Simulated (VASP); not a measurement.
Computed with PBEsol GGA, VASP's PBE PAW potentials (set 64) (plane waves; VASP 6.6.1).

The input files of a VASP run:

### KPOINTS
```
Automatic mesh
0
Gamma
6 6 6
0 0 0
```

### INCAR
```
ALGO = Normal
EDIFF = 1E-6
EDIFFG = -0.01
ENCUT = 620
GGA = PS
IBRION = 2
ISIF = 3
ISMEAR = 0
LASPH = .TRUE.
LATTICE_CONSTRAINTS = .FALSE. .FALSE. .TRUE.
LCHARG = .FALSE.
LMAXMIX = 4
LREAL = .FALSE.
LWAVE = .FALSE.
NELM = 100
NSW = 30
PREC = Accurate
SIGMA = 0.05
SYSTEM = BaTiO3
```

POSCAR:
```
BaTiO3
1
    3.9286893259     0.0000000000     0.0000000000
    0.0000000000     3.9289643830     0.0000000000
    0.0000000000     0.0000000000     4.1196241985
Ba Ti O
1 1 3
Direct
  0.0000000000   0.0000000000   0.0077399109
  0.5000000000   0.5000000000   0.5259236288
  0.5000000000   0.5000000000   0.9710772159
  0.0000000000   0.5000000000   0.4858384810
  0.5000000000   0.0000000000   0.4857967635
```

POTCAR, in this order: Ba_sv Ti_sv O (PBE.64 set). Program: vasp_std.

The run wrote:

File OSZICAR:
```
       N       E                     dE             d eps       ncg     rms          rms(c)
DAV:   1     0.491583457168E+03    0.49158E+03   -0.23588E+04  3072   0.204E+03
DAV:   2     0.360172834352E+01   -0.48798E+03   -0.48092E+03  3728   0.526E+02
DAV:   3    -0.495896356253E+02   -0.53191E+02   -0.51940E+02  4408   0.157E+02
DAV:   4    -0.518867002412E+02   -0.22971E+01   -0.22957E+01  4456   0.309E+01
DAV:   5    -0.519614629156E+02   -0.74763E-01   -0.74758E-01  4256   0.432E+00    0.244E+01
DAV:   6    -0.421710662264E+02    0.97904E+01   -0.68634E+01  4856   0.784E+01    0.104E+01
DAV:   7    -0.421428281024E+02    0.28238E-01   -0.10912E+01  4024   0.247E+01    0.704E+00
DAV:   8    -0.420083356959E+02    0.13449E+00   -0.14213E+00  4168   0.121E+01    0.230E+00
DAV:   9    -0.420065263740E+02    0.18093E-02   -0.21125E-01  3856   0.368E+00    0.976E-01
DAV:  10    -0.420020100274E+02    0.45163E-02   -0.87644E-02  4248   0.242E+00    0.606E-01
DAV:  11    -0.419982025775E+02    0.38074E-02   -0.35579E-02  4592   0.139E+00    0.162E-01
DAV:  12    -0.419978368357E+02    0.36574E-03   -0.27529E-03  3776   0.501E-01    0.350E-02
DAV:  13    -0.419979250596E+02   -0.88224E-04   -0.83416E-04  4328   0.249E-01    0.735E-02
DAV:  14    -0.419978451506E+02    0.79909E-04   -0.39609E-04  4256   0.154E-01    0.798E-03
DAV:  15    -0.419978455746E+02   -0.42397E-06   -0.15782E-05  3896   0.265E-02    0.313E-03
DAV:  16    -0.419978458799E+02   -0.30536E-06   -0.30409E-06  2912   0.172E-02
   1 F= -.41997846E+02 E0= -.41997846E+02  d E =-.419978E+02
```

OUTCAR:
```
------------------------ aborting loop because EDIFF is reached ----------------------------------------
  FORCE on cell =-STRESS in cart. coord.  units (eV):
  Direction    XX          YY          ZZ          XY          YZ          ZX
  --------------------------------------------------------------------------------------
  Total        1.1508462      1.1440240     -0.0051938      0.0000000      0.0000000      0.0000000
  in kB       28.9964263     28.8245357     -0.1308614      0.0000000      0.0000000      0.0000000
  external PRESSURE =      19.2300335 kB  Pullay stress =       0.0000000 kB
  volume of cell :       63.59
      direct lattice vectors                 reciprocal lattice vectors
     3.928689326  0.000000000  0.000000000     0.254537816  0.000000000  0.000000000
     0.000000000  3.928964383  0.000000000     0.000000000  0.254519996  0.000000000
     0.000000000  0.000000000  4.119624199     0.000000000  0.000000000  0.242740588
 POSITION                                       TOTAL-FORCE (eV/Angst)
 -----------------------------------------------------------------------------------
      0.00000      0.00000      0.03189         0.000000      0.000000      0.005380
      1.96434      1.96448      2.16661         0.000000      0.000000      0.009448
      1.96434      1.96448      4.00047         0.000000      0.000000     -0.004915
      0.00000      1.96448      2.00147         0.000000      0.000000     -0.005559
      1.96434      0.00000      2.00130         0.000000      0.000000     -0.004354
 -----------------------------------------------------------------------------------
    total drift:                                0.000000     -0.000000     -0.000168
  FREE ENERGIE OF THE ION-ELECTRON SYSTEM (eV)
  ---------------------------------------------------
  free  energy   TOTEN  =       -41.9978458799 eV

  energy  without entropy=      -41.9978458799  energy(sigma->0) =      -41.99784588

 reached required accuracy - stopping structural energy minimisation
```
(Selected blocks of OUTCAR.)

The compound is BaTiO3 in the tetragonal perovskite structure. This cell is a film held at an in-plane strain of -1 % and -1 %.
